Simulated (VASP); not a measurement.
A convergence study with VASP on Li2S (antifluorite): a few settings are varied, all else stays as given below, so the limit is that of these other settings. The cell's lengths are 1 % over those of the tabulated start and one atom is moved, so it is off equilibrium.

```
Li2S
1.0
    0.00000     2.88860     2.88860
    2.88860     0.00000     2.88860
    2.88860     2.88860     0.00000
Li S
2 1
Direct
  0.25000   0.25000   0.25000
  0.75000   0.75000   0.75000
  0.98951   0.01049   0.01049
```

All values below come from PBE GGA, VASP's PBE PAW potentials (set 64) (plane waves; VASP). The last row used: 900 eV cut-off, 6×6×6 Γ-centred mesh, Gaussian smearing of 0.050 eV, potentials Li_sv S_h.

Gaps are read on the run's mesh, which can miss a band edge. Energies of different potentials or hybrids have different zeros.

```json
[
 {"setting": "ENCUT = 300, POTCAR Li_sv S", "E (eV/atom)": "-4.3395", "pressure (GPa)": "-6.19", "largest force (eV/Å)": "0.253", "gap on the mesh (eV)": "3.300", "plane waves": "588"},
 {"setting": "ENCUT = 400, POTCAR Li_sv S", "E (eV/atom)": "-4.0139", "pressure (GPa)": "-3.41", "largest force (eV/Å)": "0.198", "gap on the mesh (eV)": "3.387", "plane waves": "899"},
 {"setting": "ENCUT = 520, POTCAR Li_sv S", "E (eV/atom)": "-3.9941", "pressure (GPa)": "-1.44", "largest force (eV/Å)": "0.191", "gap on the mesh (eV)": "3.405", "plane waves": "1313"},
 {"setting": "ENCUT = 700, POTCAR Li_sv S", "E (eV/atom)": "-3.9937", "pressure (GPa)": "-1.50", "largest force (eV/Å)": "0.191", "gap on the mesh (eV)": "3.406", "plane waves": "2085"},
 {"setting": "ENCUT = 900, POTCAR Li_sv S", "E (eV/atom)": "?", "pressure (GPa)": "-1.40", "largest force (eV/Å)": "0.190", "gap on the mesh (eV)": "?", "plane waves": "2972"},
 {"setting": "ENCUT = 300, POTCAR Li S", "E (eV/atom)": "-3.9851", "pressure (GPa)": "-1.33", "largest force (eV/Å)": "0.191", "gap on the mesh (eV)": "3.411", "plane waves": "588"},
 {"setting": "ENCUT = 400, POTCAR Li S", "E (eV/atom)": "-3.9854", "pressure (GPa)": "-1.22", "largest force (eV/Å)": "0.191", "gap on the mesh (eV)": "3.410", "plane waves": "899"},
 {"setting": "ENCUT = 520, POTCAR Li S", "E (eV/atom)": "-3.9856", "pressure (GPa)": "-1.23", "largest force (eV/Å)": "0.190", "gap on the mesh (eV)": "3.410", "plane waves": "1313"},
 {"setting": "ENCUT = 700, POTCAR Li S", "E (eV/atom)": "-3.9857", "pressure (GPa)": "-1.21", "largest force (eV/Å)": "0.191", "gap on the mesh (eV)": "3.411", "plane waves": "2085"},
 {"setting": "ENCUT = 900, POTCAR Li S", "E (eV/atom)": "-3.9858", "pressure (GPa)": "-1.21", "largest force (eV/Å)": "0.191", "gap on the mesh (eV)": "3.411", "plane waves": "2972"},
 {"setting": "ENCUT = 300, POTCAR Li_sv S_h", "E (eV/atom)": "-4.3396", "pressure (GPa)": "-6.27", "largest force (eV/Å)": "0.246", "gap on the mesh (eV)": "3.307", "plane waves": "588"},
 {"setting": "ENCUT = 400, POTCAR Li_sv S_h", "E (eV/atom)": "-4.0148", "pressure (GPa)": "-3.52", "largest force (eV/Å)": "0.206", "gap on the mesh (eV)": "3.391", "plane waves": "899"},
 {"setting": "ENCUT = 520, POTCAR Li_sv S_h", "E (eV/atom)": "-3.9945", "pressure (GPa)": "-1.47", "largest force (eV/Å)": "0.192", "gap on the mesh (eV)": "3.404", "plane waves": "1313"},
 {"setting": "ENCUT = 700, POTCAR Li_sv S_h", "E (eV/atom)": "-3.9940", "pressure (GPa)": "-1.50", "largest force (eV/Å)": "0.190", "gap on the mesh (eV)": "3.405", "plane waves": "2085"},
 {"setting": "ENCUT = 900, POTCAR Li_sv S_h", "E (eV/atom)": "-3.9937", "pressure (GPa)": "-1.40", "largest force (eV/Å)": "0.190", "gap on the mesh (eV)": "3.406", "plane waves": "2972"}
]
```

### Question
Complete the blanks.

### Answer

- ENCUT = 900, POTCAR Li_sv S, E (eV/atom): -3.9935
- ENCUT = 900, POTCAR Li_sv S, gap on the mesh (eV): 3.407

Left out are rungs that failed or repeat a setting and relaxations that didn't move; long series are thinned to 24 rows.

The compound is Li2S in the antifluorite structure. The cell was not relaxed at this level, it is distorted from the ideal structure.
